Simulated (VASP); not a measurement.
# AgF in VASP 6.6.1, single-point calculation

INCAR

```
ENCUT = 520
SIGMA = 0.02
LASPH = .TRUE.
IBRION = -1
GGA = PE
MAXMIX = 10
ISMEAR = -1
LCHARG = .FALSE.
NELM = 53
PREC = Accurate
NBANDS = 16
EDIFF = 1E-6
NSW = 0
LWAVE = .FALSE.
ISIF = 2
LREAL = .FALSE.
```

KPOINTS

```
KPOINTS created by Atomic Simulation Environment
0
Gamma
8 8 8
0 0 0
```

POSCAR

```
Ag F
 1.0000000000000000
    -0.0066854537000000    2.6741814775999999    2.6741814775999999
     2.6741814775999999   -0.0066854537000000    2.6741814775999999
     2.6674960239000001    2.6674960239000001    0.0000000000000000
 Ag  F
   1   1
Cartesian
  0.0000000000000000  0.0000000000000000 -0.0055501673594048
  1.3337480119500000  1.3337480119500000  1.3426409061594049
```

The recommended PBE PAW datasets give the neutral cell 18 valence electrons.

Command

```
mpirun -np 1 vasp_std
```

**Question.** Predict the outcome of this run.

**Answer.** It converged. Results: gap between bands v and c on the k mesh 0.04 eV; least direct gap on the k mesh 0.04 eV; pressure 2.7 GPa. Band v is the last that the valence electrons fill when counted band by band, and c is the next.

OSZICAR

```
N       E                     dE             d eps       ncg     rms          rms(c)
DAV:   1     0.100392768618E+03    0.10039E+03   -0.94157E+03  3120   0.103E+03
DAV:   2    -0.434329405535E+01   -0.10474E+03   -0.95739E+02  3560   0.247E+02
DAV:   3    -0.718167327502E+01   -0.28384E+01   -0.28326E+01  3584   0.425E+01
DAV:   4    -0.719375880826E+01   -0.12086E-01   -0.12085E-01  3944   0.294E+00
DAV:   5    -0.719385342428E+01   -0.94616E-04   -0.94616E-04  3768   0.261E-01    0.661E+00
DAV:   6    -0.632245829217E+01    0.87140E+00   -0.23818E+00  3672   0.173E+01    0.407E+00
DAV:   7    -0.628909413470E+01    0.33364E-01   -0.16597E-01  3096   0.506E+00    0.254E+00
DAV:   8    -0.627886835623E+01    0.10226E-01   -0.68376E-02  3208   0.246E+00    0.595E-01
DAV:   9    -0.627732378933E+01    0.15446E-02   -0.45850E-03  3688   0.645E-01    0.779E-02
DAV:  10    -0.627773742256E+01   -0.41363E-03   -0.30082E-04  3296   0.183E-01    0.440E-02
DAV:  11    -0.627773753978E+01   -0.11722E-06   -0.22584E-05  3928   0.474E-02    0.112E-02
DAV:  12    -0.627773871121E+01   -0.11714E-05   -0.66978E-06  3288   0.202E-02    0.555E-03
DAV:  13    -0.627773879008E+01   -0.78870E-07   -0.28728E-07  2992   0.469E-03
   1 F= -.62777388E+01 E0= -.62776134E+01  d E =-.250759E-03
```

Standard output (part)

```
POSCAR found type information on POSCAR AgF
 POSCAR found :  2 types and       2 ions
 LDA part: xc-table for (Slater+PW92), standard interpolation
 POSCAR, INCAR and KPOINTS ok, starting setup
 WAVECAR not read
 entering main loop
```

On sound settings PBE gives a gap of 0.04 eV on its mesh and a pressure of 2.7 GPa for the intended cell.

The VASP run behind this (2 atoms in its input) took 36 s (wall time) on one MPI rank of Intel Xeon Platinum 8488C. The host was shared, so the time is rough.
